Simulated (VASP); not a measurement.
A 63-atom supercell of GaP (zinc blende) holds P vacancy in charge state +1. It is relaxed twice, with the total moment held at 0 and at 2 μB. The numbers are results of PBE GGA, VASP's PBE PAW potentials (set 64) (plane waves; VASP), not measurements. Settings: PREC = Normal, LREAL = Auto, ISYM = 0, NELECT = 250.0, EDIFF = 1E-5, 400 eV cut-off, 1×1×1 Γ-centred mesh, Gaussian smearing of 0.050 eV, potentials Ga P.

The cell is charged, with a uniform compensating background. The supercell is sampled at Γ alone, which is coarse: total energies, pressure and levels can be off, energies of defects by several tenths of an eV.

Q: Which spin state lies lower, and by how much?

A: The state with 0 μB lies lower, by 1.41 eV.

The cell is a supercell with a defect, built from GaP (zinc blende).
